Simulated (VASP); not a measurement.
All values below come from r2SCAN meta-GGA, VASP's PBE PAW potentials (set 64) (plane waves; VASP).

A VASP calculation is set up with these files.

**KPOINTS**
```
Automatic mesh
0
Gamma
6 6 6
0 0 0
```

### INCAR
```
! general
SYSTEM   =  HgBr
PREC     =  Accurate
ENCUT    =  400   ! plane-wave cut-off (eV)
LREAL    =  .FALSE.   ! projection in real space or not
LASPH    =  .TRUE.

! electronic loop
EDIFF    =  1E-6
NELM     =  100   ! most electronic steps
ALGO     =  Normal   ! blocked Davidson
LMAXMIX  =  6   ! l cut-off of mixed one-centre charges
LMIXTAU  =  .TRUE.

! smearing
ISMEAR   =  0   ! Gaussian
SIGMA    =  0.05   ! width (eV)

! functional
METAGGA  =  R2SCAN

! ions
IBRION   =  2   ! conjugate gradients
NSW      =  60
ISIF     =  3   ! ions, shape and volume
EDIFFG   =  -0.02

! output
LWAVE    =  .FALSE.
LCHARG   =  .FALSE.
```

**POSCAR**
```
HgBr
1
   -2.3003993501     2.3003993501     5.6137898026
    2.3003993501    -2.3003993501     5.6137898026
    2.3003993501     2.3003993501    -5.6137898026
Hg Br
2 2
Direct
  0.8845362514   0.8845362514   0.0000000000
  0.1154637486   0.1154637486   0.0000000000
  0.6551010295   0.6551010295   1.0000000000
  0.3448989705   0.3448989705   0.0000000000
```

POTCAR, in this order: Hg Br (PBE.64 set). Program: vasp_std.

The resulting files:

**OUTCAR**
```
 ion  position               nearest neighbor table
   1  0.885  0.885  0.000-   3 2.58   2 2.59   4 3.28   4 3.28   4 3.28   4 3.28
   2  0.115  0.115  0.000-   4 2.58   1 2.59   3 3.28   3 3.28   3 3.28   3 3.28
   3  0.655  0.655  0.000-   1 2.58   2 3.28   2 3.28   2 3.28   2 3.28
   4  0.345  0.345  0.000-   2 2.58   1 3.28   1 3.28   1 3.28   1 3.28
  LATTYP: Found a body centered tetragonal cell.
 ALAT       =     4.6007987002
 C/A-ratio  =     2.4403544551
 Subroutine PRICEL returns:
 Original cell was already a primitive cell.
 Subroutine GETGRP returns: Found 16 space group operations
The static configuration has the point symmetry D_4h.
The dynamic configuration has the point symmetry D_4h.
 Subroutine INISYM returns: Found 16 space group operations
 Subroutine IBZKPT returns following result:
 Found     30 irreducible k-points:

 Following reciprocal coordinates:
            Coordinates               Weight
  0.000000  0.000000  0.000000      1.000000
  0.166667  0.000000 -0.000000      8.000000
  0.333333  0.000000 -0.000000      8.000000
  0.500000  0.000000 -0.000000      4.000000
  0.166667  0.166667 -0.000000      8.000000
  0.333333  0.166667 -0.000000     16.000000
...
```

### OSZICAR
```
...
DAV:   4    -0.138666503612E+03   -0.12000E+00   -0.11996E+00  1548   0.720E+00
DAV:   5    -0.138667448788E+03   -0.94518E-03   -0.94508E-03  1646   0.604E-01    0.875E+00
DAV:   6    -0.130496601295E+03    0.81708E+01   -0.61369E+00  1513   0.320E+01    0.985E+00
DAV:   7    -0.127228183148E+03    0.32684E+01   -0.93019E-01  1380   0.819E+00    0.701E+00
DAV:   8    -0.129775576241E+03   -0.25474E+01   -0.93651E-01  1380   0.824E+00    0.149E+00
DAV:   9    -0.126912325642E+03    0.28633E+01   -0.85997E-01  1380   0.615E+00    0.561E-01
DAV:  10    -0.126987370606E+03   -0.75045E-01   -0.35800E-02  1422   0.149E+00    0.505E-01
DAV:  11    -0.127105287408E+03   -0.11792E+00   -0.21658E-02  1457   0.958E-01    0.330E-01
DAV:  12    -0.127200548378E+03   -0.95261E-01   -0.33238E-02  1429   0.141E+00    0.131E-01
DAV:  13    -0.127206995841E+03   -0.64475E-02   -0.51393E-03  1464   0.594E-01    0.610E-02
DAV:  14    -0.127206733805E+03    0.26204E-03   -0.12282E-03  1513   0.245E-01    0.467E-02
DAV:  15    -0.127207241516E+03   -0.50771E-03   -0.24325E-04  1527   0.124E-01    0.385E-02
DAV:  16    -0.127207274496E+03   -0.32980E-04   -0.62766E-05  1506   0.650E-02    0.941E-03
DAV:  17    -0.127207319876E+03   -0.45380E-04   -0.20088E-05  1506   0.365E-02    0.425E-03
DAV:  18    -0.127207321649E+03   -0.17729E-05   -0.18624E-06  1242   0.113E-02    0.252E-03
DAV:  19    -0.127207323801E+03   -0.21522E-05   -0.92243E-07   984   0.702E-03    0.160E-03
DAV:  20    -0.127207323902E+03   -0.10115E-06   -0.22493E-07   781   0.330E-03
   1 F= -.12720732E+03 E0= -.12720732E+03  d E =-.127207E+03
       N       E                     dE             d eps       ncg     rms          rms(c)
DAV:   1    -0.127637440182E+03   -0.43012E+00   -0.11648E+01  1429   0.318E+01    0.577E+00
DAV:   2    -0.127261311395E+03    0.37613E+00   -0.10002E+00  1464   0.101E+01    0.182E+00
DAV:   3    -0.127227238054E+03    0.34073E-01   -0.10811E-01  1478   0.279E+00    0.180E+00
DAV:   4    -0.127195713147E+03    0.31525E-01   -0.40929E-02  1387   0.153E+00    0.278E-01
DAV:   5    -0.127218135919E+03   -0.22423E-01   -0.16992E-02  1380   0.119E+00    0.121E-01
DAV:   6    -0.127219608066E+03   -0.14721E-02   -0.12485E-03  1436   0.292E-01    0.596E-02
DAV:   7    -0.127219349224E+03    0.25884E-03   -0.32616E-04  1443   0.169E-01    0.241E-02
DAV:   8    -0.127219614246E+03   -0.26502E-03   -0.39005E-04  1408   0.183E-01    0.152E-02
DAV:   9    -0.127219753110E+03   -0.13886E-03   -0.57118E-05  1408   0.700E-02    0.252E-03
DAV:  10    -0.127219753844E+03   -0.73456E-06   -0.25068E-06  1350   0.149E-02
   2 F= -.12721975E+03 E0= -.12721975E+03  d E =-.124299E-01
       N       E                     dE             d eps       ncg     rms          rms(c)
DAV:   1    -0.127260145120E+03   -0.40392E-01   -0.10263E+00  1436   0.923E+00    0.154E+00
DAV:   2    -0.127225608010E+03    0.34537E-01   -0.95279E-02  1436   0.320E+00    0.469E-01
DAV:   3    -0.127222620675E+03    0.29873E-02   -0.10917E-02  1485   0.867E-01    0.464E-01
DAV:   4    -0.127218975659E+03    0.36450E-02   -0.44006E-03  1380   0.513E-01    0.417E-02
DAV:   5    -0.127222205112E+03   -0.32295E-02   -0.18011E-03  1380   0.383E-01    0.314E-02
DAV:   6    -0.127222242070E+03   -0.36958E-04   -0.96143E-05  1450   0.734E-02    0.220E-02
DAV:   7    -0.127222241090E+03    0.97974E-06   -0.20825E-05  1443   0.407E-02    0.615E-03
DAV:   8    -0.127222250385E+03   -0.92953E-05   -0.24308E-05  1394   0.458E-02    0.434E-03
DAV:   9    -0.127222261332E+03   -0.10947E-04   -0.61355E-06  1177   0.232E-02    0.853E-04
DAV:  10    -0.127222261976E+03   -0.64390E-06   -0.24398E-07   795   0.453E-03
   3 F= -.12722226E+03 E0= -.12722226E+03  d E =-.149381E-01
       N       E                     dE             d eps       ncg     rms          rms(c)
DAV:   1    -0.127285310666E+03   -0.63049E-01   -0.23423E+00  1380   0.118E+01    0.203E+00
DAV:   2    -0.127234173699E+03    0.51137E-01   -0.12953E-01  1541   0.360E+00    0.562E-01
DAV:   3    -0.127229836118E+03    0.43376E-02   -0.15560E-02  1478   0.953E-01    0.498E-01
DAV:   4    -0.127225949591E+03    0.38865E-02   -0.62355E-03  1450   0.577E-01    0.138E-01
DAV:   5    -0.127227916160E+03   -0.19666E-02   -0.28625E-03  1387   0.473E-01    0.588E-02
DAV:   6    -0.127228856201E+03   -0.94004E-03   -0.37139E-04  1471   0.153E-01    0.257E-02
DAV:   7    -0.127228953595E+03   -0.97394E-04   -0.45995E-05  1471   0.520E-02    0.133E-02
DAV:   8    -0.127228950666E+03    0.29289E-05   -0.10305E-05  1422   0.293E-02    0.647E-03
DAV:   9    -0.127228953492E+03   -0.28256E-05   -0.11452E-05  1436   0.288E-02    0.289E-03
DAV:  10    -0.127228959468E+03   -0.59761E-05   -0.13016E-06   942   0.102E-02    0.139E-03
DAV:  11    -0.127228959929E+03   -0.46129E-06   -0.19553E-07   718   0.374E-03
   4 F= -.12722896E+03 E0= -.12722896E+03  d E =-.669795E-02
       N       E                     dE             d eps       ncg     rms          rms(c)
DAV:   1    -0.127271372890E+03   -0.42413E-01   -0.16837E+00  1380   0.100E+01    0.172E+00
DAV:   2    -0.127234526269E+03    0.36847E-01   -0.93096E-02  1527   0.304E+00    0.471E-01
DAV:   3    -0.127231371810E+03    0.31545E-02   -0.11307E-02  1478   0.807E-01    0.415E-01
DAV:   4    -0.127228578910E+03    0.27929E-02   -0.44521E-03  1450   0.488E-01    0.117E-01
DAV:   5    -0.127230022275E+03   -0.14434E-02   -0.20482E-03  1387   0.399E-01    0.501E-02
DAV:   6    -0.127230689234E+03   -0.66696E-03   -0.26528E-04  1464   0.129E-01    0.216E-02
DAV:   7    -0.127230760569E+03   -0.71335E-04   -0.34157E-05  1436   0.450E-02    0.112E-02
DAV:   8    -0.127230757902E+03    0.26675E-05   -0.79672E-06  1436   0.258E-02    0.538E-03
DAV:   9    -0.127230760542E+03   -0.26407E-05   -0.87636E-06  1422   0.254E-02    0.246E-03
DAV:  10    -0.127230765043E+03   -0.45008E-05   -0.97659E-07   928   0.886E-03    0.118E-03
DAV:  11    -0.127230765372E+03   -0.32871E-06   -0.13905E-07   711   0.318E-03
   5 F= -.12723077E+03 E0= -.12723077E+03  d E =-.850340E-02
       N       E                     dE             d eps       ncg     rms          rms(c)
DAV:   1    -0.127277574048E+03   -0.46809E-01   -0.26218E+00  1380   0.121E+01    0.187E+00
DAV:   2    -0.127235740826E+03    0.41833E-01   -0.13457E-01  1534   0.362E+00    0.532E-01
DAV:   3    -0.127233685028E+03    0.20558E-02   -0.15315E-02  1422   0.985E-01    0.520E-01
DAV:   4    -0.127227474276E+03    0.62108E-02   -0.83558E-03  1415   0.671E-01    0.101E-01
DAV:   5    -0.127232949225E+03   -0.54749E-02   -0.43830E-03  1387   0.536E-01    0.502E-02
DAV:   6    -0.127233135749E+03   -0.18652E-03   -0.21373E-04  1499   0.118E-01    0.193E-02
DAV:   7    -0.127233161830E+03   -0.26082E-04   -0.44231E-05  1436   0.603E-02    0.925E-03
DAV:   8    -0.127233182898E+03   -0.21067E-04   -0.19997E-05  1394   0.455E-02    0.521E-03
DAV:   9    -0.127233185696E+03   -0.27979E-05   -0.12509E-05  1443   0.338E-02    0.205E-03
DAV:  10    -0.127233193656E+03   -0.79606E-05   -0.25281E-06  1203   0.170E-02    0.108E-03
DAV:  11    -0.127233193820E+03   -0.16428E-06   -0.17871E-07   732   0.336E-03
   6 F= -.12723319E+03 E0= -.12723319E+03  d E =-.242845E-02
       N       E                     dE             d eps       ncg     rms          rms(c)
DAV:   1    -0.127233645302E+03   -0.45165E-03   -0.24686E-02  1387   0.117E+00    0.175E-01
DAV:   2    -0.127233237357E+03    0.40794E-03   -0.12919E-03  1534   0.355E-01    0.494E-02
DAV:   3    -0.127233223381E+03    0.13976E-04   -0.15084E-04  1429   0.972E-02    0.480E-02
DAV:   4    -0.127233152837E+03    0.70544E-04   -0.90535E-05  1408   0.700E-02    0.880E-03
DAV:   5    -0.127233220704E+03   -0.67866E-04   -0.47249E-05  1401   0.550E-02    0.476E-03
DAV:   6    -0.127233221966E+03   -0.12628E-05   -0.18344E-06  1088   0.111E-02    0.192E-03
DAV:   7    -0.127233222557E+03   -0.59064E-06   -0.53986E-07   928   0.622E-03
   7 F= -.12723322E+03 E0= -.12723322E+03  d E =-.245718E-02
```

### OUTCAR
```
------------------------ aborting loop because EDIFF is reached ----------------------------------------
  FORCE on cell =-STRESS in cart. coord.  units (eV):
  Direction    XX          YY          ZZ          XY          YZ          ZX
  --------------------------------------------------------------------------------------
  Total       -0.0072935     -0.0072935      0.0083447      0.0000000     -0.0000000      0.0000000
  in kB       -0.0929241     -0.0929241      0.1063171      0.0000000     -0.0000000      0.0000000
  external PRESSURE =      -0.0265104 kB  Pullay stress =       0.0000000 kB
  volume of cell :      125.75
      direct lattice vectors                 reciprocal lattice vectors
    -2.359853962  2.359853962  5.645288885     0.000000000  0.211877518  0.088569427
     2.359853962 -2.359853962  5.645288885     0.211877518  0.000000000  0.088569427
     2.359853962  2.359853962 -5.645288885     0.211877518  0.211877518  0.000000000
 POSITION                                       TOTAL-FORCE (eV/Angst)
 -----------------------------------------------------------------------------------
      0.00000      0.00000      9.99222         0.000000      0.000000      0.011839
      0.00000      0.00000      1.29836         0.000000      0.000000     -0.011839
      0.00000      0.00000      7.41063        -0.000000     -0.000000      0.017993
      0.00000      0.00000      3.87995        -0.000000     -0.000000     -0.017993
 -----------------------------------------------------------------------------------
    total drift:                                0.000000      0.000000     -0.000000
  FREE ENERGIE OF THE ION-ELECTRON SYSTEM (eV)
  ---------------------------------------------------
  free  energy   TOTEN  =      -127.2332225569 eV

  energy  without entropy=     -127.2332225569  energy(sigma->0) =     -127.23322256

 reached required accuracy - stopping structural energy minimisation
```
(Selected blocks of OUTCAR.)

File CONTCAR:
```
HgBr
   1.00000000000000
    -2.3598539617494856    2.3598539617494856    5.6452888847077469
     2.3598539617494856   -2.3598539617494856    5.6452888847077469
     2.3598539617494856    2.3598539617494856   -5.6452888847077469
  Hg              Br
     2     2
Direct
     0.8850052715510776    0.8850052715510776    0.0000000000000000
     0.1149947284489225    0.1149947284489225    0.0000000000000000
     0.6563549998242730    0.6563549998242730    0.0000000000000000
     0.3436450001757271    0.3436450001757271    0.0000000000000000
```

File OUTCAR:
```
 val. band max:       -0.5213526620   @ k =   0.5000   0.0000  -0.0000

 cond. band min:       1.8375824508   @ k =  -0.3333  -0.3333   0.3333


 Fermi energy:        -0.2426016109

 k-point     1 :       0.0000    0.0000    0.0000
  band No.  band energies     occupation
      1     -14.9935      2.00000
      2     -14.4595      2.00000
      3      -7.5757      2.00000
      4      -6.4643      2.00000
      5      -6.4643      2.00000
      6      -5.8805      2.00000
      7      -5.8506      2.00000
      8      -5.7207      2.00000
      9      -5.6275      2.00000
     10      -5.5913      2.00000
     11      -5.5913      2.00000
     12      -5.3023      2.00000
     13      -3.4266      2.00000
     14      -3.1830      2.00000
     15      -3.1069      2.00000
     16      -2.1121      2.00000
     17      -2.1121      2.00000
     18      -1.6218      2.00000
     19      -1.6218      2.00000
     20       2.8920      0.00000
     21       5.7906      0.00000
     22       5.7906      0.00000
     23       6.8450      0.00000

 k-point     2 :       0.1667    0.0000   -0.0000
  band No.  band energies     occupation
      1     -14.9512      2.00000
      2     -14.4834      2.00000
      3      -7.5526      2.00000
      4      -6.4926      2.00000
      5      -6.4778      2.00000
      6      -5.8804      2.00000
      7      -5.8761      2.00000
      8      -5.7178      2.00000
      9      -5.6967      2.00000
     10      -5.5710      2.00000
     11      -5.5211      2.00000
     12      -5.4117      2.00000
     13      -3.7778      2.00000
     14      -3.6084      2.00000
     15      -2.6676      2.00000
     16      -2.0285      2.00000
     17      -1.8530      2.00000
     18      -1.5448      2.00000
     19      -1.1781      2.00000
     20       2.7845      0.00000
     21       4.7023      0.00000
     22       5.5456      0.00000
     23       6.9782      0.00000

 k-point     3 :       0.3333    0.0000   -0.0000
...
```

Energy and stress use the plane-wave basis of the starting cell. Unless said otherwise, spin-orbit coupling is left out, though it shifts the bands of the heavy elements here.

The structure comes from a computed database's HgBr entry (I4/mmm); how it stands against other phases isn't given here. This run relaxes it. Symmetry was kept, so distortions that lower it aren't found. The start is the result of an earlier pass.
